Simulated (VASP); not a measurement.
# InPt3 (P1) in VASP: single point with PBE

Aim: the single point of InPt3 with PBE.

All numbers are computed with VASP 6.6.1; they aren't measurements. Logs are shortened: lines on timing, memory, paths and dates and some standing lists are left out, and cuts for length are marked.

## (1) The cell of the first run

The typed cell holds 4 atoms: a = 4.040 Å, b = 4.060 Å, c = 4.000 Å, α = 89.69°, β = 89.48°, γ = 90.06°.

## (2) Single point, PBE

INCAR

```
ALGO = Normal ; EDIFF = 1E-6
ENCUT = 500 ; GGA = PE
GGA_COMPAT = F ; ISIF = 2
ISMEAR = -1 ; LASPH = T
LCHARG = F ; LREAL = F
LWAVE = F ; NBANDS = 30
NELM = 120 ; PREC = Accurate
SIGMA = 0.1
```

KPOINTS

```
Automatic mesh
0
Gamma
  5 5 5
  0.5 0 0.5
```

POSCAR

```
InPt3
1.0
    4.0398537400     -0.0021515500      0.0183425700
   -0.0021515500      4.0600440300      0.0109893100
    0.0183425700      0.0109893100      4.0001857400
Pt In
3 1
Direct
    0.5228700000      0.4847290000      0.0404000000
    0.9932430000      0.4940760000      0.4609950000
    0.5237580000      0.0061600000      0.4981780000
    0.9344470000      0.9485330000      0.0237910000
```

Potentials or basis: VASP PAW PBE potentials, release 64 (Pt, In_d).

Started as:

```sh
$ cat potpaw_PBE.64/Pt/POTCAR potpaw_PBE.64/In_d/POTCAR > POTCAR
$ mpirun -np 1 vasp_std > vasp.out
```

OUTCAR:

```text
EDIFF = 1E-6
   ENCUT = 500
   GGA = PE
   ISIF = 2
   ISMEAR = -1
   LASPH = T
   LREAL = F
   NELM = 120
   PREC = Accurate

 ion  position               nearest neighbor table
   1  0.523  0.485  0.040-   4 2.51   2 2.55   3 2.66   2 2.71   4 2.74   3 2.81   3 2.92   2 2.98
                             3 3.02   4 3.04   2 3.17   4 3.22
   2  0.993  0.494  0.461-   4 2.55   1 2.55   1 2.71   3 2.74   3 2.82   4 2.84   3 2.92   4 2.93
                             1 2.98   3 2.99   4 3.16   1 3.17
   3  0.524  0.006  0.498-   4 2.52   1 2.66   4 2.70   2 2.74   1 2.81   2 2.82   1 2.92   2 2.92
                             2 2.99   1 3.02   4 3.07   4 3.17
   4  0.934  0.949  0.024-   1 2.51   3 2.52   2 2.55   3 2.70   1 2.74   2 2.84   2 2.93   1 3.04
                             3 3.07   2 3.16   3 3.17   1 3.22

  LATTYP: Found a triclinic cell.
 ALAT       =     4.0002428888
 B/A-ratio  =     1.4147418174
 C/A-ratio  =     1.0149532379
 COS(alpha) =     0.0046029518
 COS(beta)  =     0.0054513686
 COS(gamma) =     0.7003294862

  Lattice vectors:

 A1 = (  -0.0183425700,  -0.0109893100,  -4.0001857400)
 A2 = (   4.0215111700,  -0.0131408600,  -3.9818431700)
 A3 = (   0.0021515500,  -4.0600440300,  -0.0109893100)

Analysis of symmetry for initial positions (statically):
=====================================================================
 Subroutine PRICEL returns:
 Original cell was already a primitive cell.

 Routine SETGRP: Setting up the symmetry group for a
 triclinic supercell.

 Subroutine GETGRP returns: Found  1 space group operations
 (whereof  1 operations were pure point group operations)
 out of a pool of  2 trial point group operations.

The static configuration has the point symmetry C_1 .

Analysis of symmetry for dynamics (positions and initial velocities):
=====================================================================
 Subroutine PRICEL returns:
 Original cell was already a primitive cell.

 Routine SETGRP: Setting up the symmetry group for a
 triclinic supercell.

 Subroutine GETGRP returns: Found  1 space group operations
 (whereof  1 operations were pure point group operations)
 out of a pool of  2 trial point group operations.

The dynamic configuration has the point symmetry C_1 .

 Subroutine INISYM returns: Found  1 space group operations
 (whereof  1 operations are pure point group operations),
 and found     1 'primitive' translations

----------------------------------------------------------------------------------------

                                     Primitive cell

  volume of cell :      65.6091

  direct lattice vectors                    reciprocal lattice vectors
     4.039853740 -0.002151550  0.018342570     0.247538941  0.000134252 -0.001135441
    -0.002151550  4.060044030  0.010989310     0.000134252  0.246304652 -0.000677264
     0.018342570  0.010989310  4.000185740    -0.001135441 -0.000677264  0.249995459

  length of vectors
     4.039895954  4.060059472  4.000242889     0.247541581  0.246305620  0.249998955

  position of ions in fractional coordinates (direct lattice)
     0.522870000  0.484729000  0.040400000
     0.993243000  0.494076000  0.460995000
     0.523758000  0.006160000  0.498178000
     0.934447000  0.948533000  0.023791000

  ion indices of the primitive-cell ions
   primitive index   ion index
                 1           1
                 2           2
                 3           3
                 4           4

----------------------------------------------------------------------------------------

 KPOINTS: Automatic mesh

Automatic generation of k-mesh.
 Grid dimensions read from file:
 generate k-points for:    5    5    5

 Generating k-lattice:

  Cartesian coordinates                     Fractional coordinates (reciprocal lattice)
     0.049507788  0.000026850 -0.000227088     0.200000000  0.000000000  0.000000000
     0.000026850  0.049260930 -0.000135453     0.000000000  0.200000000  0.000000000
    -0.000227088 -0.000135453  0.049999092     0.000000000  0.000000000  0.200000000

  Length of vectors
     0.049508316  0.049261124  0.049999791

  Shift w.r.t. Gamma in fractional coordinates (k-lattice)
     0.500000000  0.000000000  0.500000000

 Subroutine IBZKPT returns following result:
 ===========================================

 Found     63 irreducible k-points:

 Following reciprocal coordinates:
            Coordinates               Weight
  0.100000  0.000000  0.100000      2.000000
  0.300000  0.000000  0.100000      2.000000
  0.500000  0.000000  0.100000      2.000000
 -0.300000  0.000000  0.100000      2.000000
 -0.100000  0.000000  0.100000      2.000000
  0.100000  0.200000  0.100000      2.000000
[... 16 lines left out ...]
  0.500000 -0.200000  0.100000      2.000000
 -0.300000 -0.200000  0.100000      2.000000
 [... further k-points ...]
   k-points           NKPTS =     63   k-points in BZ     NKDIM =     63   number of bands    NBANDS=     30
   number of dos      NEDOS =    301   number of ions     NIONS =      4
   total plane-waves  NPLWV =  27000
   dimension x,y,z NGX =    30 NGY =   30 NGZ =   30
   dimension x,y,z NGXF=    60 NGYF=   60 NGZF=   60
   ions per type =               3   1
   NGX,Y,Z   is equivalent  to a cutoff of  12.35, 12.28, 12.47 a.u.
   NGXF,Y,Z  is equivalent  to a cutoff of  24.69, 24.57, 24.94 a.u.
 SYSTEM =  unknown system
   PREC   = accura    normal or accurate (medium, high low for compatibility)
   ISTART =      0    job   : 0-new  1-cont  2-samecut
   ICHARG =      2    charge: 1-file 2-atom 10-const
   ISPIN  =      1    spin polarized calculation?
   LNONCOLLINEAR =      F non collinear calculations
   LSORBIT =      F    spin-orbit coupling
   LASPH  =      T    aspherical Exc in radial PAW
   ENCUT  =  500.0 eV  36.75 Ry    6.06 a.u.   7.37  7.40  7.29*2*pi/ulx,y,z
   NELM   =    120;   NELMIN=  2; NELMDL= -5     # of ELM steps
   EDIFF  = 0.1E-05   stopping-criterion for ELM
   LREAL  =      F    real-space projection
   EDIFFG = 0.1E-04   stopping-criterion for IOM
   NSW    =      0    number of steps for IOM
   IBRION =     -1    ionic relax: 0-MD 1-quasi-New 2-CG
   NFREE  =      0    steps in history (QN), initial steepest desc. (CG)
   ISIF   =      2    stress and relaxation
   ISYM   =      2    0-nonsym 1-usesym 2-fastsym
   POTIM  = 0.5000    time-step for ionic-motion
   TEBEG  =    0.0;   TEEND  =   0.0 temperature during run
   PSTRESS=    0.0 pullay stress
   NELECT =      43.0000    total number of electrons
   NUPDOWN=      -1.0000    fix difference up-down
   EMIN   =  10.00;   EMAX   =-10.00  energy-range for DOS
   EFERMI =   0.00;   METHOD = LEGACY
   ISMEAR =    -1;   SIGMA  =   0.10  broadening in eV -4-tet -1-fermi 0-gaus
   EFERMI_NEDOS =   21; number of points for ismear=-14 and -15
   IALGO  =     38    algorithm
   IMIX   =      4    mixing-type and parameters
     AMIX     =   0.40;   BMIX     =  1.00
     AMIX_MAG =   1.60;   BMIX_MAG =  1.00
  volume/ion in A,a.u.               =      16.40       110.69
  Fermi-wavevector in a.u.,A,eV,Ry     =   1.422033  2.687252 27.513391  2.022177
  Thomas-Fermi vector in A             =   2.542779
   LORBIT       =      0    0 simple, 1 ext, 2 COOP (PROOUT), +10 PAW based schemes
   GGA     = PE    functional components
   LHFCALC =     F    Hartree Fock is set to
   AEXX    =    0.0000 exact exchange contribution
   IVDW    =     0    specifies the selected vdW correction
   LEPSILON=     F    determine dielectric tensor
   LRPA    =     F    only Hartree local field effects (RPA)
 non-spin polarized calculation
  energy-cutoff  :      500.00
  volume of cell :       65.61
 maximum number of plane-waves:      1687
 NGX is ok and might be reduce to    30
   NGX = 15   NGY = 15   NGZ = 15

 number of electron      42.9999999 magnetization

 Free energy of the ion-electron system (eV)
  ---------------------------------------------------
  ext. energy  EPLUGINS =         0.00000000
  ---------------------------------------------------
  free energy    TOTEN  =       -20.92001929 eV

  energy without entropy =      -20.81581701  energy(sigma->0) =      -20.86791815

 E-fermi :  10.6540     XC(G=0): -12.8331

 val. band max:       10.6464118528   @ k =   0.1000   0.2000   0.1000
 cond. band min:      10.6563902455   @ k =   0.1000   0.2000   0.3000
 fundamental gap:      0.0099783927
 Fermi energy:        10.6540110358

 k-point     1 :       0.1000    0.0000    0.1000
  band No.  band energies     occupation
      1      -3.8046      2.00000
      2      -3.7784      2.00000
      3      -3.7417      2.00000
      4      -3.6942      2.00000
      5      -3.6860      2.00000
      6       0.4941      2.00000
[... 22 lines left out ...]
     29      20.3890      0.00000
     30      20.7876      0.00000

 k-point     2 :       0.3000    0.0000    0.1000
  band No.  band energies     occupation
      1      -3.7804      2.00000
      2      -3.7417      2.00000
      3      -3.7280      2.00000
      4      -3.6699      2.00000
      5      -3.6559      2.00000
      6       1.3234      2.00000
[... 22 lines left out ...]
     29      20.1910      0.00000
     30      20.7795      0.00000

 k-point     3 :       0.5000    0.0000    0.1000
  band No.  band energies     occupation
      1      -3.7592      2.00000
      2      -3.7244      2.00000
      3      -3.7161      2.00000
      4      -3.6619      2.00000
      5      -3.6297      2.00000
      6       2.3199      2.00000
[... 22 lines left out ...]
     29      19.8670      0.00000
     30      21.4191      0.00000

 k-point     4 :      -0.3000    0.0000    0.1000
  band No.  band energies     occupation
      1      -3.7719      2.00000
      2      -3.7368      2.00000
      3      -3.7216      2.00000
      4      -3.6829      2.00000
      5      -3.6557      2.00000
      6       1.3293      2.00000
[... 616 lines left out ...]
     29      20.5029      0.00000
     30      21.7253      0.00000

 k-point    23 :       0.5000   -0.2000    0.1000
  band No.  band energies     occupation
      1      -3.7602      2.00000
      2      -3.7231      2.00000
      3      -3.7077      2.00000
      4      -3.6591      2.00000
      5      -3.6200      2.00000
      6       2.6169      2.00000
[... 22 lines left out ...]
     29      20.9176      0.00000
     30      22.0582      0.00000

 k-point    24 :      -0.3000   -0.2000    0.1000
  band No.  band energies     occupation
      1      -3.7472      2.00000
      2      -3.7277      2.00000
      3      -3.7143      2.00000
      4      -3.6775      2.00000
      5      -3.6526      2.00000
      6       1.7262      2.00000
[... 22 lines left out ...]
     29      20.6300      0.00000
     30      21.4973      0.00000

 [... further k-points ...]

------------------------ aborting loop because EDIFF is reached ----------------------------------------

  FORCE on cell =-STRESS in cart. coord.  units (eV):
  Direction    XX          YY          ZZ          XY          YZ          ZX
  --------------------------------------------------------------------------------------
  -------------------------------------------------------------------------------------
  Total        7.1927432      6.8169224      7.2800369      1.3222349     -1.9246841     -0.0286208
  in kB      175.6471049    166.4695450    177.7788206     32.2890331    -47.0008700     -0.6989214
  external PRESSURE =     173.2984902 kB  Pullay stress =       0.0000000 kB

 VOLUME and BASIS-vectors are now :
 -----------------------------------------------------------------------------
  energy-cutoff  :      500.00
  volume of cell :       65.61
      direct lattice vectors                 reciprocal lattice vectors
     4.039853740 -0.002151550  0.018342570     0.247538941  0.000134252 -0.001135441
    -0.002151550  4.060044030  0.010989310     0.000134252  0.246304652 -0.000677264
     0.018342570  0.010989310  4.000185740    -0.001135441 -0.000677264  0.249995459

 POSITION                                       TOTAL-FORCE (eV/Angst)
 -----------------------------------------------------------------------------------
      2.11202      1.96734      0.17653        -3.025104     -0.756549     -2.858455
      4.01995      2.00890      1.86771         2.092353     -0.884022      3.160189
      2.12503      0.02936      2.00248        -2.574782     -0.354652      2.239102
      3.77342      3.84934      0.12273         3.507533      1.995223     -2.540836
 -----------------------------------------------------------------------------------
    total drift:                                0.000210      0.000185     -0.000054

  FREE ENERGIE OF THE ION-ELECTRON SYSTEM (eV)
  ---------------------------------------------------
  free  energy   TOTEN  =       -20.9200192913 eV

  energy  without entropy=      -20.8158170135  energy(sigma->0) =      -20.86791815
```

Run time: 2.5 min. Hardware: 1 thread of Intel Xeon 8481C, shared host; peak memory 0.24 GiB.

What came out:

```yaml
Free_energy: -20.9200 eV
Pressure: 17.3 GPa
Largest_force: 4.769 eV/Å
Band_gap_on_the_k_mesh: zero (an odd number of electrons rules out a gap without spin polarisation)
```

Forces in eV/Å, atoms in the order of the input:
```
Pt  -3.025 -0.757 -2.858
Pt   2.092 -0.884  3.160
Pt  -2.575 -0.355  2.239
In   3.508  1.995 -2.541
```

Caveat: the cell stands under pressure; spin-orbit coupling is left out, which moves the levels of the heavy elements; forces of over 1 eV/Å act on the atoms, so gaps and moduli don't describe the material at rest.
